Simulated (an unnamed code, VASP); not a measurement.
# AlSi6P: VASP beside the unnamed code

Aim: how closely do two programs agree when they are given the same cell, functional and k mesh? The cell is generated by rule, not measured, and may not be a known phase. The cell is taken from a series of runs on this material, whose earlier steps may have relaxed, scaled, displaced or heated it; both programs get it as it stands.

Calculated with the unnamed code; plane waves, with VASP 6.6.1 beside it; PBE.

The structure was built from a prototype and need not be the compound's stable phase.

### Step 1. The starting structure

Symmetry: Pmm2, No. 25, orthorhombic system. The conventional cell has a = 3.845 Å, b = 3.845 Å, c = 10.875 Å, α = 90.00°, β = 90.00°, γ = 90.00°. Al has 2 Si at 2.35 Å and 2 P at 2.35 Å nearest. Nearest to P lie 2 Al at 2.35 Å and 2 Si at 2.35 Å. Si has 2 P at 2.35 Å and 2 Si at 2.35 Å nearest. Si has 4 Si at 2.35 Å nearest. Nearest to Si lie 4 Si at 2.35 Å. Nearest to Si lie 4 Si at 2.35 Å. Farther neighbours are not listed.

Structure file:

```cif
data_structure
_symmetry_space_group_name_H-M 'Pmm2'
_symmetry_Int_Tables_number 25
_cell_length_a 3.8449
_cell_length_b 3.8449
_cell_length_c 10.8750
_cell_angle_alpha 90.000
_cell_angle_beta 90.000
_cell_angle_gamma 90.000
_cell_volume 160.77
loop_
_atom_site_label
_atom_site_type_symbol
_atom_site_symmetry_multiplicity
_atom_site_Wyckoff_symbol
_atom_site_fract_x
_atom_site_fract_y
_atom_site_fract_z
_atom_site_occupancy
Al1 Al 1 a 0.00000 0.00000 0.00000 1
P1 P 1 c 0.50000 0.00000 0.12500 1
Si1 Si 1 d 0.50000 0.50000 0.25000 1
Si2 Si 1 b 0.00000 0.50000 0.37500 1
Si3 Si 1 a 0.00000 0.00000 0.50000 1
Si4 Si 1 c 0.50000 0.00000 0.62500 1
Si5 Si 1 d 0.50000 0.50000 0.75000 1
Si6 Si 1 b 0.00000 0.50000 0.87500 1
```

### Step 2. VASP: single point, PBE

With cell and atoms fixed, the geometry can't cause a difference; cores, projectors, grids and the points listed under the comparison can.

Lines of VASP's logs that name or quote its potential files are left out.

Contents of INCAR:

```
SYSTEM = AlSi6P
PREC = Accurate
ENCUT = 500
EDIFF = 1E-06
NELM = 120
ISMEAR = 0
SIGMA = 0.1
LREAL = .FALSE.
ALGO = Normal
GGA = PE
NBANDS = 24
LORBIT = 11
LWAVE = .FALSE.
LCHARG = .FALSE.
ISIF = 2
LASPH = .TRUE.
GGA_COMPAT = .FALSE.
KPAR = 2
```

Contents of POSCAR:

```
AlSi6P
1.0
    2.7187500000      2.7187500000      0.0000000000
   -2.7187500000      2.7187500000      0.0000000000
    0.0000000000      0.0000000000     10.8750000000
Al P Si
1 1 6
Direct
    0.0000000000      0.0000000000      0.0000000000
    0.5000000000      0.0000000000      0.1250000000
    0.5000000000      0.5000000000      0.2500000000
    0.0000000000      0.5000000000      0.3750000000
    0.0000000000      0.0000000000      0.5000000000
    0.5000000000      0.0000000000      0.6250000000
    0.5000000000      0.5000000000      0.7500000000
    0.0000000000      0.5000000000      0.8750000000
```

Contents of KPOINTS:

```
Automatic mesh
0
Gamma
6 6 2
0 0 0
```

PAW data sets: Al, P and Si (PBE family, release 64).

Command:

```bash
$ mpirun -np 2 vasp_std
```

Numbers of over 12 decimals in the logs are rounded to 6 here.

Log:

```text
[banner, memory and clock lines left out]
running    2 mpi-ranks, on    1 nodes
 distrk:  each k-point on    1 cores,    2 groups
 distr:  one band on    1 cores,    1 groups

 POSCAR found type information on POSCAR AlP Si
 POSCAR found :  3 types and       8 ions
 LDA part: xc-table for (Slater+PW92), standard interpolation
 POSCAR, INCAR and KPOINTS ok, starting setup
 FFT: planning ... GRIDC
 FFT: planning ... GRID_SOFT
 FFT: planning ... GRID
 WAVECAR not read
 entering main loop
       N       E                     dE             d eps       ncg     rms          rms(c)
DAV:   1     0.743875910012E+02    0.74388E+02   -0.11691E+04  1536   0.105E+03
DAV:   2    -0.369235308583E+02   -0.11131E+03   -0.10342E+03  2040   0.157E+02
DAV:   3    -0.427960084162E+02   -0.58725E+01   -0.57800E+01  2008   0.345E+01
DAV:   4    -0.429078494004E+02   -0.11184E+00   -0.11159E+00  1864   0.584E+00
DAV:   5    -0.429109353956E+02   -0.30860E-02   -0.30848E-02  2032   0.892E-01    0.964E+00
DAV:   6    -0.421211875691E+02    0.78975E+00   -0.64285E-01  1928   0.441E+00    0.596E+00
DAV:   7    -0.419410543459E+02    0.18013E+00   -0.10576E+00  2024   0.469E+00    0.130E+00
DAV:   8    -0.419086216494E+02    0.32433E-01   -0.21777E-01  1848   0.284E+00    0.959E-01
DAV:   9    -0.419081793414E+02    0.44231E-03   -0.30418E-02  1880   0.118E+00    0.361E-01
DAV:  10    -0.419083390400E+02   -0.15970E-03   -0.87218E-03  1912   0.439E-01    0.170E-01
DAV:  11    -0.419081875654E+02    0.15147E-03   -0.71087E-04  1976   0.138E-01    0.102E-01
DAV:  12    -0.419080634343E+02    0.12413E-03   -0.57349E-04  1984   0.131E-01    0.386E-02
DAV:  13    -0.419081388498E+02   -0.75416E-04   -0.31027E-04  2104   0.862E-02    0.392E-02
DAV:  14    -0.419081440678E+02   -0.52180E-05   -0.15534E-05  1968   0.197E-02    0.285E-02
DAV:  15    -0.419081392004E+02    0.48674E-05   -0.69963E-06  1936   0.144E-02    0.930E-03
DAV:  16    -0.419081341529E+02    0.50475E-05   -0.90700E-06  1960   0.175E-02    0.377E-03
DAV:  17    -0.419081341183E+02    0.34605E-07   -0.30604E-06  1776   0.818E-03
   1 F= -.41908134E+02 E0= -.41905453E+02  d E =-.536162E-02
```

From OUTCAR (step 2):

```text
ion  position               nearest neighbor table
   1  0.000  0.000  0.000-   2 2.35   8 2.35   8 2.35   2 2.35
   2  0.500  0.000  0.125-   1 2.35   3 2.35   3 2.35   1 2.35
   3  0.500  0.500  0.250-   2 2.35   4 2.35   2 2.35   4 2.35
   4  0.000  0.500  0.375-   3 2.35   5 2.35   5 2.35   3 2.35
   5  0.000  0.000  0.500-   4 2.35   6 2.35   4 2.35   6 2.35
   6  0.500  0.000  0.625-   5 2.35   7 2.35   7 2.35   5 2.35
   7  0.500  0.500  0.750-   6 2.35   8 2.35   6 2.35   8 2.35
   8  0.000  0.500  0.875-   1 2.35   7 2.35   1 2.35   7 2.35

  LATTYP: Found a simple tetragonal cell.
 ALAT       =     3.8448931227
 C/A-ratio  =     2.8284271247

 Subroutine GETGRP returns: Found  4 space group operations
 (whereof  4 operations were pure point group operations)

The static configuration has the point symmetry C_2v.

 Found     32 irreducible k-points:

   k-points           NKPTS =     32   k-points in BZ     NKDIM =     32   number of bands    NBANDS=     24

   dimension x,y,z NGX =    28 NGY =   28 NGZ =   80
   dimension x,y,z NGXF=    56 NGYF=   56 NGZF=  160

   ENCUT  =  500.0 eV  36.75 Ry    6.06 a.u.   7.01  7.01 19.83*2*pi/ulx,y,z

   NELECT =      32.0000    total number of electrons

 k-points in reciprocal lattice and weights: Automatic mesh
   0.00000000  0.00000000  0.00000000       0.014
   0.16666667  0.00000000  0.00000000       0.028
   0.00000000  0.16666667  0.00000000       0.028
   0.33333333  0.00000000  0.00000000       0.028
   0.00000000  0.33333333  0.00000000       0.028
   0.50000000  0.00000000  0.00000000       0.014
   0.00000000  0.50000000  0.00000000       0.014
   0.16666667  0.16666667  0.00000000       0.056
   0.33333333  0.16666667  0.00000000       0.056
[...]
-0.33333333  0.50000000  0.50000000       0.028
   0.50000000  0.50000000  0.50000000       0.014

 average (electrostatic) potential at core
       1 -74.0232       2 -83.0459       3 -84.2284       4 -83.5511       5 -83.4542
       6 -83.2783       7 -83.1962       8 -82.5366

 E-fermi :   6.1781

 k-point     1 :       0.0000    0.0000    0.0000
  band No.  band energies     occupation
    ...
     12       4.0805      2.00000
     13       4.2763      2.00000
     14       5.5252      2.00000
     15       5.5539      2.00000
     16       5.9974      1.98936
     17       6.2374      0.40160
     18       6.4421      0.00019
     19       6.8498      0.00000
     20       7.1125      0.00000
     21       8.1268      0.00000
    ...

 k-point     2 :       0.1667    0.0000    0.0000
  band No.  band energies     occupation
    ...
     12       3.7820      2.00000
     13       4.0696      2.00000
     14       4.4067      2.00000
     15       4.8873      2.00000
     16       6.1998      0.75831
     17       6.3309      0.03069
     18       7.2546      0.00000
     19       7.8338      0.00000
     20       8.2294      0.00000
     21       8.3182      0.00000
    ...

 k-point     3 :       0.0000    0.1667    0.0000
  band No.  band energies     occupation
    ...
     12       3.7981      2.00000
     13       4.1964      2.00000
     14       4.7450      2.00000
     15       4.8758      2.00000
     16       5.4467      2.00000
     17       6.5940      0.00000
     18       7.5961      0.00000
     19       7.6555      0.00000
     20       8.1745      0.00000
     21       8.4450      0.00000
    ...

  Total        2.8258963      2.8258963      2.1501972     -0.0891840      0.0000000      0.0000000
  in kB       28.1623562     28.1623562     21.4284650     -0.8887908      0.0000000      0.0000000
  external PRESSURE =      25.9177258 kB  Pullay stress =       0.0000000 kB

  energy-cutoff  :      500.00
  volume of cell :      160.77
      direct lattice vectors                 reciprocal lattice vectors
     2.718750000  2.718750000  0.000000000     0.183908046  0.183908046  0.000000000
    -2.718750000  2.718750000  0.000000000    -0.183908046  0.183908046  0.000000000
     0.000000000  0.000000000 10.875000000     0.000000000  0.000000000  0.091954023

 POSITION                                       TOTAL-FORCE (eV/Angst)
 -----------------------------------------------------------------------------------
      0.00000      0.00000      0.00000         0.000000      0.000000      0.057747
      1.35938      1.35938      1.35938        -0.000000     -0.000000      0.844241
      0.00000      2.71875      2.71875         0.000000      0.000000     -0.117945
     -1.35938      1.35938      4.07812         0.000000      0.000000     -0.148051
      0.00000      0.00000      5.43750        -0.000000     -0.000000     -0.005994
      1.35938      1.35938      6.79688         0.000000      0.000000     -0.062001
      0.00000      2.71875      8.15625         0.000000      0.000000      0.147396
     -1.35938      1.35938      9.51562         0.000000      0.000000     -0.715393
 -----------------------------------------------------------------------------------
    total drift:                               -0.000000     -0.000000     -0.000091

  FREE ENERGIE OF THE ION-ELECTRON SYSTEM (eV)
  ---------------------------------------------------
  free  energy   TOTEN  =       -41.9081341183 eV

  energy  without entropy=      -41.9027724944  energy(sigma->0) =      -41.90545331

 total charge
# of ion       s       p       d       tot
------------------------------------------
    1        0.422   0.427   0.000   0.849
    2        1.024   1.525   0.000   2.549
    3        0.753   0.869   0.000   1.622
    4        0.752   0.943   0.000   1.695
    5        0.751   0.937   0.000   1.689
    6        0.754   0.936   0.000   1.690
    7        0.750   0.927   0.000   1.677
    8        0.760   0.990   0.000   1.750
--------------------------------------------------
tot          5.966   7.556   0.000  13.523

[... 3 further parts left out ...]
```

The run ends at a pressure of 2.59 GPa, with forces up to 0.84 eV/Å.

### Step 3. The unnamed code: single point, PBE

The unnamed code runs on its default PAW (the set named soft_2) files.

The same cell, functional, mesh and smearing now go to the unnamed code, which takes its cutoff from its data sets.

Contents of input.yaml:

```yaml
crystal:
  lattice:
    - [2.71875, 2.71875, 0.0]
    - [-2.71875, 2.71875, 0.0]
    - [0.0, 0.0, 10.875]
  atoms:
    - { symbol: Al, position: [0.0, 0.0, 0.0] }
    - { symbol: P, position: [0.5, 1.0, 0.125] }
    - { symbol: Si, position: [0.5, 0.5, 0.25] }
    - { symbol: Si, position: [0.0, 0.5, 0.375] }
    - { symbol: Si, position: [0.0, 0.0, 0.5] }
    - { symbol: Si, position: [0.5, 1.0, 0.625] }
    - { symbol: Si, position: [0.5, 0.5, 0.75] }
    - { symbol: Si, position: [0.0, 0.5, 0.875] }
kpoints:
  mp_grid: { grid: [6, 6, 2] }
hamiltonian:
  xc: pbe
scf:
  occupations: { method: gaussian, width: 0.1 }
output:
  forces: true
  stress: true
  eigenvalues: true
```

Command:

```bash
$ dft run input.yaml --threads 8 --pin off --max-ram 14336MiB --backend cpu --events-out ev --progress --plain --runs-dir out
```

Log:

```text
Engine: dft, x86_64-unknown-linux-gnu
Pseudopotentials: kind: paw
Pseudopotential: Al, paw, valence charge 3, recommended cutoff 420 eV (normal), Al.paw
Pseudopotential: P, paw, valence charge 5, recommended cutoff 420 eV (normal), P.paw
Pseudopotential: Si, paw, valence charge 4, recommended cutoff 420 eV (normal), Si.paw
Functional definition: PBE
  parameter kappa = 0.804
  parameter beta = 0.066725
  exchange = pbe_x(kappa = kappa, mu = beta*pi^2/3)
  correlation = pbe_c(beta = beta)
Crystal: 8 atoms, lattice volume = 160.767 Å³
Basis set: ecut = 420 eV, 3173 PW (Γ), exchange–correlation on 54×54×150 points (8 copies of the dense FFT grid, shifted against one another)
Bands: 24, of which v1, the nominal top of the filled ones, is band 16 counted from 1 (15 counted from 0)
Symmetry: 4 space group operations
Space group: Pmm2 (ITA 25), of the structure as read, at distance tolerance 5.4e-5 Å
k-points: 32 of 72
Non-local potential: Al, projectors of the file, l = 0: 2, l = 1: 2, l = 2: 1
Non-local potential: P, projectors of the file, l = 0: 2, l = 1: 2, l = 2: 2
Non-local potential: Si, projectors of the file, l = 0: 2, l = 1: 2, l = 2: 2
PAW form: soft (Blöchl's): semilocal exchange-correlation on the pseudo side does not see the compensation charge
PAW one-centre angular grid: Al, 110 points (default); XC on 64 Gauss nodes
PAW one-centre angular grid: P, 110 points (default); XC on 64 Gauss nodes
PAW one-centre angular grid: Si, 110 points (default); XC on 64 Gauss nodes
Initial density: superposition of atomic densities (neutral atoms: chi_scale 0, normalization atom), corrected by the library's trained network
Initial wavefunctions: pseudopotential atomic-orbital guess
Functional: x = pbe(κ = 0.804, μ = 0.219515), c = pbe(β = 0.066725)
SCF iter   1: F=—  HF=-5108.291970 eV  |F-HF|=—  |Δ(HF+E_count)|=         —  Δρ=2.27e-3  dr2=6.01e-2  ethr=1.77e-3  ⟨swp⟩=8.5  Hψ=5070  notcnv=0
preconditioner: auto → Kerker (q_TF=auto, 2.085 Å⁻¹)  [metal: Δε(μ)=0.028 eV  Ē_g=7.948 eV  σ=0.100 eV  W_gap=0.16  n_scr=26 (ndim 8)  ℏωp=16.6 eV  f_vac=0.000  D(μ)=0.81/eV (n_scr^D=2)]
SCF iter   2: F=—  HF=-5108.286400 eV  |F-HF|=—  |Δ(HF+E_count)|=   5.57e-3  Δρ=1.24e-3  dr2=2.18e-2  ethr=1.88e-4  ⟨swp⟩=1.7  Hψ=1149  notcnv=0  defer=2
SCF iter   3: F=—  HF=-5108.283699 eV  |F-HF|=—  |Δ(HF+E_count)|=   2.70e-3  Δρ=3.50e-4  dr2=1.90e-3  ethr=6.81e-5  ⟨swp⟩=2.1  Hψ=868  notcnv=0  defer=2
SCF iter   4: F=—  HF=-5108.283561 eV  |F-HF|=—  |Δ(HF+E_count)|=   1.39e-4  Δρ=1.56e-4  dr2=2.79e-4  ethr=5.94e-6  ⟨swp⟩=2.0  Hψ=933  notcnv=0  defer=2
SCF iter   5: F=—  HF=-5108.283538 eV  |F-HF|=—  |Δ(HF+E_count)|=   2.31e-5  Δρ=5.09e-5  dr2=1.31e-5  ethr=8.71e-7  ⟨swp⟩=2.3  Hψ=984  notcnv=0  defer=2
SCF iter   6: F=—  HF=-5108.283593 eV  |F-HF|=—  |Δ(HF+E_count)|=   5.56e-5  Δρ=1.67e-5  dr2=1.19e-6  ethr=4.09e-8  ⟨swp⟩=2.6  Hψ=1251  notcnv=0  defer=6
SCF iter   7: F=-5108.283594 eV  HF=-5108.283594 eV  |F-HF|=1.23e-8  |Δ(HF+E_count)|=   4.08e-7  Δρ=3.54e-6  dr2=3.17e-8  ethr=3.13e-10  ⟨swp⟩=10.7  Hψ=4842  notcnv=0
SCF 1 converged in 7 iterations: F = -5108.283594 eV  dr2 = 3.17e-8
  greatest PAW one-centre occupation: 0.785 electrons in one spin orbital (limit 2), on the P atom at site 1 (counted from 0), in its partial waves of l = 0
SCF converged after 7 iterations
Free energy (F): -5108.283594 eV
Harris-Foulkes:  -5108.283594 eV  (|F-HF|=1.23e-8)
Internal energy: -5108.278219 eV  (E = F + TS)
E sigma→0 (E₀):  -5108.280906 eV
Entropy (-TS):   -0.005374 eV (-0.672 meV/atom)
Fermi energy:    6.596447 eV
--- Per-component energies (eV) ---
  E_band       = 32.233325
  E_kinetic    = 336.041054
  E_local      = -249.997071  (includes V_loc(G=0)·N_el)
  E_nonlocal   = 201.035974
  E_hartree    = 70.931296
  E_xc         = -432.495946
  E_vxc        = -370.272451  (∫ρ·V_xc dr)
  E_paw        = -4113.849830  (= ΣΔE_a)
  E_vpaw       = -26.436964  (= ΣTr[D̂ρ^β])
  E_aug_tail   = 0.000037  (compensation charges beyond the density's cutoff)
  E_ewald      = -919.943732
  E_smearing   = -0.005374  (= −TS)
  E_closure    = 0.000000  (closes the sum)
  Σ components = -5108.283594   (vs F -5108.283594, Δ=0.00e0)
--- Forces (eV/Å), atoms counted from 1 ---
  atom   1  Al    -0.00000000     0.00000000     0.05483414
  atom   2  P     -0.00000000    -0.00000000     0.84095520
  atom   3  Si    -0.00000000     0.00000000    -0.11300437
  atom   4  Si    -0.00000000     0.00000000    -0.14874764
  atom   5  Si     0.00000000     0.00000000    -0.00551286
  atom   6  Si     0.00000000    -0.00000000    -0.06238412
  atom   7  Si     0.00000000    -0.00000000     0.14793656
  atom   8  Si    -0.00000000    -0.00000000    -0.71407778
  max |Σ_I F_I| component: 8.64e-7 eV/Å
--- Stress (GPa, compression-positive) ---
        2.905982      -0.094948       0.000000
       -0.094948       2.905982       0.000000
        0.000000       0.000000       2.232496
  P = ⅓ Tr σ = 2.6815 GPa (26.815 kbar)
--- Band table (eV; the first three rows and the last of 32) ---
  k-point 0: bands = [... 12 lower, 4.6952, 5.9448, 5.9733, 6.4147, 6.6569, 6.8601, 7.2673, 7.5310, ... 4 higher]
  k-point 1: bands = [... 12 lower, 4.9734, 5.0564, 5.4895, 6.2502, 6.5457, 6.7768, 7.5213, 7.8081, ... 4 higher]
  k-point 2: bands = [... 12 lower, 4.6153, 5.1642, 5.2953, 5.8660, 7.0117, 8.0128, 8.0730, 8.5921, ... 4 higher]
  k-point 31: bands = [... 12 lower, 2.8023, 2.9639, 3.3107, 3.5402, 7.6789, 7.7089, 8.0213, 8.0393, ... 4 higher]
```

Run time: 2.6 s. Hardware: 8 threads of Intel Xeon Platinum 8375C at 2.90GHz (Ice Lake), shared host; peak memory 0.58 GiB.

The column dr2 measures how far the density is from self-consistency, as an energy; F and HF (Harris–Foulkes) agree once it is small.

The run ends at a pressure of 2.68 GPa, with forces up to 0.84 eV/Å.

### Step 4. Side by side

Known differences besides the potentials themselves: the cutoff is 420 eV in the unnamed code and 500 eV in VASP. Total energies have different zeros and are not compared.

The two programs side by side:

```
      quantity  unnamed  VASP  difference
pressure (GPa)    2.68  2.59       +0.09
```

Forces (eV/Å; atoms numbered as in POSCAR):

```
atom       unnamed x, y, z          VASP x, y, z
 Al1   0.000, 0.000, 0.055   0.000, 0.000, 0.058
  P2   0.000, 0.000, 0.841   0.000, 0.000, 0.844
 Si3  0.000, 0.000, -0.113  0.000, 0.000, -0.118
 Si4  0.000, 0.000, -0.149  0.000, 0.000, -0.148
 Si5  0.000, 0.000, -0.006  0.000, 0.000, -0.006
 Si6  0.000, 0.000, -0.062  0.000, 0.000, -0.062
 Si7   0.000, 0.000, 0.148   0.000, 0.000, 0.147
 Si8  0.000, 0.000, -0.714  0.000, 0.000, -0.715
```

The forces differ by 1.4 meV/Å r.m.s., which is 0.6 % of the r.m.s. force of 0.232 eV/Å (both taken over all components).

### Step 5. Outcome

```json
{
 "r.m.s. force difference (single point, PBE)": "0.60 % of the r.m.s. force"
}
```

**Reading.** The r.m.s. force difference is 0.60 % of the r.m.s. force (single point, PBE), within the 3 % picked in this series as the mark of a large difference. How closely two codes agree says nothing of how well the functional describes the real material.

[Lines on the potential files, build, host, timing and source positions are cut from VASP's logs without a mark.]

[Logs are printed without paths, hosts, clocks, repeated set-up lines and the standing remarks that a program may print on its own settings, such as how far it seeks lower states.]

[Hosts, paths, dates, database ids (printed as entryN), source tags and the programs' standing remarks are cut or masked in the printed files.]

[VASP runs that did not converge can be left out without a line of their own.]
